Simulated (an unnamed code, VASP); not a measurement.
## CsLiCr2Te2S3: VASP and the unnamed code over several settings

```
CELL_PARAMETERS angstrom
6.10792 -0.01886 0.00581
-2.28822 5.93151 0.00333
-1.38462 -2.19395 7.56260
ATOMIC_POSITIONS crystal
Cs 0.06348 0.10178 0.99394
Li 0.57026 0.58143 0.57403
Cr 0.07801 0.50138 0.57990
Cr 0.43162 0.02972 0.53722
Te 0.54458 0.76732 0.28198
Te 0.01143 0.65932 0.29902
S 0.77800 0.37133 0.70773
S 0.39402 0.82508 0.74875
S 0.19605 0.23009 0.48646
```

The cell was built by a generator and needn't be a form met in nature.

Single points on this cell with VASP 6.6.1 and the unnamed code. Each row is one pair of runs. Alike in all rows: spin: collinear, ferromagnetic start; k mesh: 5 × 5 × 4; smearing: fermi-dirac, width 0.05 eV; VASP's potentials, cutoff: VASP PAW PBE potentials, release 64 (Cs_sv, Li_sv, Cr_pv, Te, S), 520 eV.

```csv
level,"unnamed code's potentials, cutoff","gap on the k mesh at the Fermi level (eV), VASP","gap on the k mesh at the Fermi level (eV), the unnamed code","rms of the force components (eV/Å), VASP","rms of the force components (eV/Å), the unnamed code","net moment per atom (μB), VASP","net moment per atom (μB), the unnamed code"
PBE,"JTH PAW, 1230 eV",none,none,0.039,0.031,0.60,0.60
PBE,"unnamed-code NC with PseudoDojo standard (PBE files), 1279 eV",none,none,0.039,0.040,0.60,0.60
PBE,"PseudoDojo standard (PBE files), 1279 eV",none,none,0.039,0.030,0.60,0.61
PBE,"SPMS NC, 871 eV",none,none,0.039,0.032,0.60,0.61
PBE,"unnamed-code PAW earlier set, 1070 eV",none,none,0.039,0.041,0.60,0.60
PBE,"unnamed-code PAW, 420 eV",none,none,0.039,0.041,0.60,0.60
```

Rms of the force components (eV/Å): the two programs differ by at most 0.0095; net moment per atom (μB): the two programs differ by at most 0.009.

A gap of «none» marks a metal or a gap that the smearing closes.

Caveats: only a ferromagnetic start was run, and an antiferromagnetic order may lie lower in energy (some rows).

Wall times: PBE single point in the unnamed code (6 runs), 91 s to 6.7 min each on 8 threads. They ran on various Arm Neoverse and Intel Xeon processors. The hosts were shared, so the times are rough. The unnamed code was a development build.
